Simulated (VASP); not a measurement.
All values below come from PBEsol GGA, VASP's PBE PAW potentials (set 64) (plane waves; VASP 6.6.1).

VASP input:

### KPOINTS
```
Automatic mesh
0
Gamma
9 9 9
0 0 0
```

### INCAR
```
SYSTEM = InAs
PREC = Accurate
ENCUT = 530
EDIFF = 1E-7
NELM = 100
ALGO = Normal
LREAL = .FALSE.
LASPH = .TRUE.
ISMEAR = 1
SIGMA = 0.1
GGA = PS
LMAXMIX = 4
LWAVE = .FALSE.
LCHARG = .FALSE.
IBRION = 6
ISIF = 3
NFREE = 2
POTIM = 0.015
NSW = 1
```

POSCAR:
```
InAs
1.0
  0.0000000000   3.0450899932   3.0450899932
  3.0450899932   0.0000000000   3.0450899932
  3.0450899932   3.0450899932   0.0000000000
In As
1 1
Cart
  0.0000000000   0.0000000000   0.0000000000
  1.5225449966   1.5225449966   1.5225449966
```

POTCAR, in this order: In_d As (PBE.64 set). Program: vasp_std.

Output

**OUTCAR**
```


   1 f  =    6.235503 THz    39.178819 2PiTHz  207.993981 cm-1    25.787955 meV

   2 f  =    6.235503 THz    39.178819 2PiTHz  207.993981 cm-1    25.787955 meV

   3 f  =    6.235503 THz    39.178819 2PiTHz  207.993981 cm-1    25.787955 meV

   4 f/i=    0.000027 THz     0.000172 2PiTHz    0.000915 cm-1     0.000113 meV

   5 f/i=    0.000027 THz     0.000172 2PiTHz    0.000915 cm-1     0.000113 meV

   6 f/i=    0.000027 THz     0.000172 2PiTHz    0.000915 cm-1     0.000113 meV

 ELASTIC MODULI CONTR FROM IONIC RELAXATION (kBar)
 Direction    XX          YY          ZZ          XY          YZ          ZX
 --------------------------------------------------------------------------------
 XX          -0.0000      0.0000      0.0000     -0.0000      0.0000     -0.0000
 YY           0.0000     -0.0000     -0.0000     -0.0000     -0.0000     -0.0000
 ZZ           0.0000     -0.0000     -0.0000      0.0000     -0.0000     -0.0000
 XY          -0.0000     -0.0000      0.0000   -224.2057      0.0000     -0.0000
 YZ           0.0000     -0.0000     -0.0000      0.0000   -224.2057     -0.0000
 ZX          -0.0000     -0.0000     -0.0000     -0.0000     -0.0000   -224.2057
 --------------------------------------------------------------------------------

 TOTAL ELASTIC MODULI (kBar)
 Direction    XX          YY          ZZ          XY          YZ          ZX
 --------------------------------------------------------------------------------
 XX         784.8116    446.7819    446.7819     -0.0000      0.0000     -0.0000
 YY         446.7819    784.8116    446.7819     -0.0000     -0.0000     -0.0000
 ZZ         446.7819    446.7819    784.8116      0.0000     -0.0000     -0.0000
 XY          -0.0000     -0.0000      0.0000    347.0372      0.0000     -0.0000
 YZ           0.0000     -0.0000     -0.0000      0.0000    347.0372     -0.0000
 ZX          -0.0000     -0.0000     -0.0000     -0.0000     -0.0000    347.0372
 --------------------------------------------------------------------------------
```
(Selected blocks of OUTCAR.)


The compound is InAs in the zinc blende structure. It was relaxed first.
